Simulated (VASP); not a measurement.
# CdSiN2 (R3m) in VASP: single point with PBE

Aim: the single point of CdSiN2 with PBE.

All numbers are computed with VASP 6.6.1; they aren't measurements. Logs are shortened: lines on timing, memory, paths and dates and some standing lists are left out, and cuts for length are marked.

## (1) Starting point

Symmetry: R3m, No. 160, trigonal system. The conventional cell has a = 3.128 Å, b = 3.128 Å, c = 17.175 Å, α = 90.00°, β = 90.00°, γ = 120.00°. Cd (site symmetry 3m) is surrounded by 4 N at 2.15 to 2.30 Å. Si (site symmetry 3m) has 1 N at 1.62 Å as nearest neighbours. N (site symmetry 3m) is surrounded by 1 Si at 1.62 Å. N (site symmetry 3m) has 3 Si at 1.92 Å as nearest neighbours.

The cell was built by a generator and needn't be a form met in nature.

## (2) Single point, PBE

File INCAR:

```
SYSTEM = CdSiN2
PREC = Accurate ; ENCUT = 520
EDIFF = 1E-7 ; ISMEAR = -1
SIGMA = 0.02 ; LREAL = .False.
LASPH = .True. ; NELM = 100
ALGO = Normal ; ISIF = 2
LWAVE = .False. ; LCHARG = .True.
GGA = PE ; LELF = .True.
LVHAR = .True. ; NBANDS = 21
```

File KPOINTS:

```
Automatic mesh
0
Gamma
  10 10 10
  0 0 0
```

File POSCAR:

```
CdSiN2
1.0
    1.5639065609      0.9029218739      5.7250019171
   -1.5639065609      0.9029218739      5.7250019171
    0.0000000000     -1.8058437479      5.7250019171
Cd Si N
1 1 2
Direct
    0.9967035430     -0.0032964570     -0.0032964570
    0.4923137606      0.4923137606      0.4923137606
    0.3979882779      0.3979882779      0.3979882779
    0.8629944185      0.8629944185      0.8629944185
```

Potentials or basis: VASP PAW PBE potentials, release 64 (Cd, Si, N).

Run with:

```sh
cat potpaw_PBE.64/Cd/POTCAR potpaw_PBE.64/Si/POTCAR potpaw_PBE.64/N/POTCAR > POTCAR
mpirun -np 1 vasp_std > vasp.out
```

OUTCAR:

```text
SYSTEM = CdSiN2
   PREC = Accurate
   ENCUT = 520
   EDIFF = 1E-7
   ISMEAR = -1
   LREAL = .False.
   LASPH = .True.
   NELM = 100
   ISIF = 2
   GGA = PE

 ion  position               nearest neighbor table
   1  0.997  0.997  0.997-   3 2.15   3 2.15   3 2.15   4 2.30   2 3.32   2 3.32   2 3.32   2 3.45
                             2 3.45   2 3.45
   2  0.492  0.492  0.492-   3 1.62   4 1.92   4 1.92   4 1.92   1 3.32   1 3.32   1 3.32   1 3.45
                             1 3.45   1 3.45
   3  0.398  0.398  0.398-   2 1.62   1 2.15   1 2.15   1 2.15
   4  0.863  0.863  0.863-   2 1.92   2 1.92   2 1.92   1 2.30

  LATTYP: Found a trigonal (rhomboedric) cell.
 ALAT       =     6.0030591029
 COS(alpha) =     0.8642604639

  Lattice vectors:

 A1 = (   1.5639065609,   0.9029218739,   5.7250019171)
 A2 = (  -1.5639065609,   0.9029218739,   5.7250019171)
 A3 = (   0.0000000000,  -1.8058437479,   5.7250019171)

Analysis of symmetry for initial positions (statically):
=====================================================================
 Subroutine PRICEL returns:
 Original cell was already a primitive cell.

 Routine SETGRP: Setting up the symmetry group for a
 trigonal (rhombohedral) supercell.

 Subroutine GETGRP returns: Found  6 space group operations
 (whereof  6 operations were pure point group operations)
 out of a pool of 12 trial point group operations.

The static configuration has the point symmetry C_3v.

Analysis of symmetry for dynamics (positions and initial velocities):
=====================================================================
 Subroutine PRICEL returns:
 Original cell was already a primitive cell.

 Routine SETGRP: Setting up the symmetry group for a
 trigonal (rhombohedral) supercell.

 Subroutine GETGRP returns: Found  6 space group operations
 (whereof  6 operations were pure point group operations)
 out of a pool of 12 trial point group operations.

The dynamic configuration has the point symmetry C_3v.

 Subroutine INISYM returns: Found  6 space group operations
 (whereof  6 operations are pure point group operations),
 and found     1 'primitive' translations

----------------------------------------------------------------------------------------

                                     Primitive cell

  volume of cell :      48.5052

  direct lattice vectors                    reciprocal lattice vectors
     1.563906561  0.902921874  5.725001917     0.319712195  0.184585922  0.058224144
    -1.563906561  0.902921874  5.725001917    -0.319712195  0.184585922  0.058224144
     0.000000000 -1.805843748  5.725001917     0.000000000 -0.369171844  0.058224144

  length of vectors
     6.003059103  6.003059103  6.003059103     0.373735068  0.373735068  0.373735068

  position of ions in fractional coordinates (direct lattice)
     0.996703543  0.996703543  0.996703543
     0.492313761  0.492313761  0.492313761
     0.397988278  0.397988278  0.397988278
     0.862994419  0.862994419  0.862994419

  ion indices of the primitive-cell ions
   primitive index   ion index
                 1           1
                 2           2
                 3           3
                 4           4

----------------------------------------------------------------------------------------

 KPOINTS: Automatic mesh

Automatic generation of k-mesh.
 Grid dimensions read from file:
 generate k-points for:   10   10   10

 Generating k-lattice:

  Cartesian coordinates                     Fractional coordinates (reciprocal lattice)
     0.031971220  0.018458592  0.005822414     0.100000000 -0.000000000  0.000000000
    -0.031971220  0.018458592  0.005822414    -0.000000000  0.100000000  0.000000000
     0.000000000 -0.036917184  0.005822414     0.000000000  0.000000000  0.100000000

  Length of vectors
     0.037373507  0.037373507  0.037373507

  Shift w.r.t. Gamma in fractional coordinates (k-lattice)
     0.000000000  0.000000000  0.000000000

 Subroutine IBZKPT returns following result:
 ===========================================

 Found    116 irreducible k-points:

 Following reciprocal coordinates:
            Coordinates               Weight
  0.000000  0.000000  0.000000      1.000000
  0.100000  0.000000  0.000000      6.000000
  0.200000  0.000000  0.000000      6.000000
  0.300000 -0.000000  0.000000      6.000000
  0.400000 -0.000000  0.000000      6.000000
  0.500000 -0.000000 -0.000000      3.000000
[... 16 lines left out ...]
  0.300000  0.300000  0.000000      6.000000
  0.400000  0.300000  0.000000     12.000000
 [... further k-points ...]
   k-points           NKPTS =    116   k-points in BZ     NKDIM =    116   number of bands    NBANDS=     21
   number of dos      NEDOS =    301   number of ions     NIONS =      4
   total plane-waves  NPLWV = 110592
   dimension x,y,z NGX =    48 NGY =   48 NGZ =   48
   dimension x,y,z NGXF=    96 NGYF=   96 NGZF=   96
   ions per type =               1   1   2
   NGX,Y,Z   is equivalent  to a cutoff of  13.29, 13.29, 13.29 a.u.
   NGXF,Y,Z  is equivalent  to a cutoff of  26.59, 26.59, 26.59 a.u.
 SYSTEM =  CdSiN2
   PREC   = accura    normal or accurate (medium, high low for compatibility)
   ISTART =      0    job   : 0-new  1-cont  2-samecut
   ICHARG =      2    charge: 1-file 2-atom 10-const
   ISPIN  =      1    spin polarized calculation?
   LNONCOLLINEAR =      F non collinear calculations
   LSORBIT =      F    spin-orbit coupling
   LASPH  =      T    aspherical Exc in radial PAW
   ENCUT  =  520.0 eV  38.22 Ry    6.18 a.u.  11.16 11.16 11.16*2*pi/ulx,y,z
   NELM   =    100;   NELMIN=  2; NELMDL= -5     # of ELM steps
   EDIFF  = 0.1E-06   stopping-criterion for ELM
   LREAL  =      F    real-space projection
   EDIFFG = 0.1E-05   stopping-criterion for IOM
   NSW    =      0    number of steps for IOM
   IBRION =     -1    ionic relax: 0-MD 1-quasi-New 2-CG
   NFREE  =      0    steps in history (QN), initial steepest desc. (CG)
   ISIF   =      2    stress and relaxation
   ISYM   =      2    0-nonsym 1-usesym 2-fastsym
   POTIM  = 0.5000    time-step for ionic-motion
   TEBEG  =    0.0;   TEEND  =   0.0 temperature during run
   PSTRESS=    0.0 pullay stress
   NELECT =      26.0000    total number of electrons
   NUPDOWN=      -1.0000    fix difference up-down
   EMIN   =  10.00;   EMAX   =-10.00  energy-range for DOS
   EFERMI =   0.00;   METHOD = LEGACY
   ISMEAR =    -1;   SIGMA  =   0.02  broadening in eV -4-tet -1-fermi 0-gaus
   EFERMI_NEDOS =   21; number of points for ismear=-14 and -15
   IALGO  =     38    algorithm
   IMIX   =      4    mixing-type and parameters
     AMIX     =   0.40;   BMIX     =  1.00
     AMIX_MAG =   1.60;   BMIX_MAG =  1.00
  volume/ion in A,a.u.               =      12.13        81.83
  Fermi-wavevector in a.u.,A,eV,Ry     =   1.329852  2.513056 24.061991  1.768506
  Thomas-Fermi vector in A             =   2.458983
   LORBIT       =      0    0 simple, 1 ext, 2 COOP (PROOUT), +10 PAW based schemes
   GGA     = PE    functional components
   LHFCALC =     F    Hartree Fock is set to
   AEXX    =    0.0000 exact exchange contribution
   IVDW    =     0    specifies the selected vdW correction
   LEPSILON=     F    determine dielectric tensor
   LRPA    =     F    only Hartree local field effects (RPA)
 non-spin polarized calculation
  energy-cutoff  :      520.00
  volume of cell :       48.51
 maximum number of plane-waves:      1326
 NGX is ok and might be reduce to    48
   NGX = 23   NGY = 23   NGZ = 23

 number of electron      26.0000000 magnetization

 Free energy of the ion-electron system (eV)
  ---------------------------------------------------
  ext. energy  EPLUGINS =         0.00000000
  ---------------------------------------------------
  free energy    TOTEN  =       -23.06616640 eV

  energy without entropy =      -23.06578107  energy(sigma->0) =      -23.06597373

 E-fermi :   5.8553     XC(G=0): -11.2930

 val. band max:        5.8380474253   @ k =   0.0000   0.0000   0.0000
 cond. band min:       6.0514245127   @ k =   0.2000   0.2000   0.2000
 fundamental gap:      0.2133770874
 Fermi energy:         5.8552740395

 k-point     1 :       0.0000    0.0000    0.0000
  band No.  band energies     occupation
      1     -12.2505      2.00000
      2      -9.0454      2.00000
      3      -3.2029      2.00000
      4      -2.7093      2.00000
      5      -2.7093      2.00000
      6      -2.0079      2.00000
[... 13 lines left out ...]
     20      18.1903      0.00000
     21      18.1903      0.00000

 k-point     2 :       0.1000    0.0000    0.0000
  band No.  band energies     occupation
      1     -12.1212      2.00000
      2      -8.9983      2.00000
      3      -3.1089      2.00000
      4      -2.7283      2.00000
      5      -2.6407      2.00000
      6      -2.0722      2.00000
[... 13 lines left out ...]
     20      17.4279      0.00000
     21      18.0468      0.00000

 k-point     3 :       0.2000    0.0000    0.0000
  band No.  band energies     occupation
      1     -11.7499      2.00000
      2      -8.8828      2.00000
      3      -3.0710      2.00000
      4      -2.5870      2.00000
      5      -2.4806      2.00000
      6      -2.2828      2.00000
[... 13 lines left out ...]
     20      16.4956      0.00000
     21      17.8508      0.00000

 k-point     4 :       0.3000   -0.0000    0.0000
  band No.  band energies     occupation
      1     -11.1962      2.00000
      2      -8.7728      2.00000
      3      -3.2693      2.00000
      4      -2.7781      2.00000
      5      -2.3892      2.00000
      6      -2.2870      2.00000
[... 13 lines left out ...]
     20      16.3208      0.00000
     21      17.1670      0.00000

 k-point     5 :       0.4000   -0.0000    0.0000
  band No.  band energies     occupation
      1     -10.6076      2.00000
      2      -8.7558      2.00000
      3      -3.8428      2.00000
      4      -3.0704      2.00000
      5      -2.4075      2.00000
      6      -2.1167      2.00000
[... 13 lines left out ...]
     20      15.8726      0.00000
     21      16.8827      0.00000

 k-point     6 :       0.5000   -0.0000   -0.0000
  band No.  band energies     occupation
      1     -10.3140      2.00000
      2      -8.7964      2.00000
      3      -4.1721      2.00000
      4      -3.1184      2.00000
      5      -2.4246      2.00000
      6      -2.0687      2.00000
[... 13 lines left out ...]
     20      15.6323      0.00000
     21      16.9039      0.00000

 k-point     7 :       0.1000    0.1000    0.0000
  band No.  band energies     occupation
      1     -12.1186      2.00000
      2      -9.0052      2.00000
      3      -3.1268      2.00000
      4      -2.7365      2.00000
      5      -2.6401      2.00000
      6      -2.0734      2.00000
[... 13 lines left out ...]
     20      17.6384      0.00000
     21      17.9514      0.00000
[... 291 lines left out ...]
      1     -10.1311      2.00000
      2      -8.7651      2.00000
      3      -3.8637      2.00000
      4      -2.8583      2.00000
      5      -2.5803      2.00000
      6      -2.1327      2.00000
[... 13 lines left out ...]
     20      15.5070      0.00000
     21      16.8296      0.00000

 k-point    21 :      -0.3000    0.2000   -0.0000
  band No.  band energies     occupation
      1     -10.3899      2.00000
      2      -8.7162      2.00000
      3      -3.6719      2.00000
      4      -2.8542      2.00000
      5      -2.4974      2.00000
      6      -2.2582      2.00000
[... 13 lines left out ...]
     20      16.1243      0.00000
     21      16.6099      0.00000

 k-point    22 :      -0.2000    0.2000    0.0000
  band No.  band energies     occupation
      1     -10.9105      2.00000
      2      -8.7120      2.00000
      3      -3.2501      2.00000
      4      -2.8177      2.00000
      5      -2.4414      2.00000
      6      -2.3480      2.00000
[... 13 lines left out ...]
     20      16.3123      0.00000
     21      16.6203      0.00000

 k-point    23 :       0.3000    0.3000    0.0000
  band No.  band energies     occupation
      1     -11.1878      2.00000
      2      -8.7810      2.00000
      3      -3.2260      2.00000
      4      -2.8368      2.00000
      5      -2.3881      2.00000
      6      -2.3642      2.00000
[... 13 lines left out ...]
     20      16.2697      0.00000
     21      17.1233      0.00000

 k-point    24 :       0.4000    0.3000    0.0000
  band No.  band energies     occupation
      1     -10.8156      2.00000
      2      -8.7381      2.00000
      3      -3.3590      2.00000
      4      -2.9375      2.00000
      5      -2.4936      2.00000
      6      -2.2633      2.00000
[... 13 lines left out ...]
     20      16.1293      0.00000
     21      17.1486      0.00000

 [... further k-points ...]

------------------------ aborting loop because EDIFF is reached ----------------------------------------

  FORCE on cell =-STRESS in cart. coord.  units (eV):
  Direction    XX          YY          ZZ          XY          YZ          ZX
  --------------------------------------------------------------------------------------
  -------------------------------------------------------------------------------------
  Total        1.5867851      1.5867851      1.9627499      0.0000000     -0.0000000      0.0000000
  in kB       52.4132185     52.4132185     64.8317407      0.0000000     -0.0000000      0.0000000
  external PRESSURE =      56.5527259 kB  Pullay stress =       0.0000000 kB

 VOLUME and BASIS-vectors are now :
 -----------------------------------------------------------------------------
  energy-cutoff  :      520.00
  volume of cell :       48.51
      direct lattice vectors                 reciprocal lattice vectors
     1.563906561  0.902921874  5.725001917     0.319712195  0.184585922  0.058224144
    -1.563906561  0.902921874  5.725001917    -0.319712195  0.184585922  0.058224144
     0.000000000 -1.805843748  5.725001917     0.000000000 -0.369171844  0.058224144

 POSITION                                       TOTAL-FORCE (eV/Angst)
 -----------------------------------------------------------------------------------
      0.00000     -0.00000     17.11839         0.000000      0.000000     -0.263243
      0.00000     -0.00000      8.45549         0.000000     -0.000000      0.359189
      0.00000     -0.00000      6.83545         0.000000      0.000000     -0.133042
      0.00000     -0.00000     14.82193         0.000000     -0.000000      0.037097
 -----------------------------------------------------------------------------------
    total drift:                                0.000000      0.000000     -0.000801

  FREE ENERGIE OF THE ION-ELECTRON SYSTEM (eV)
  ---------------------------------------------------
  free  energy   TOTEN  =       -23.0661663965 eV

  energy  without entropy=      -23.0657810730  energy(sigma->0) =      -23.06597373
```

Wall time 10 min (1 thread of AMD EPYC 7R43 (Zen 3), shared host); peak memory 0.34 GiB.

Results:

| Item | Value |
| --- | --- |
| Free energy | -23.0662 eV |
| Pressure | 5.7 GPa |
| Largest force | 0.359 eV/Å |
| Band gap on the k mesh | none (metal or under the smearing width) |

Forces on the atoms (eV/Å):
```
Cd   0.000  0.000 -0.263
Si   0.000  0.000  0.359
N    0.000  0.000 -0.133
N    0.000  0.000  0.037
```
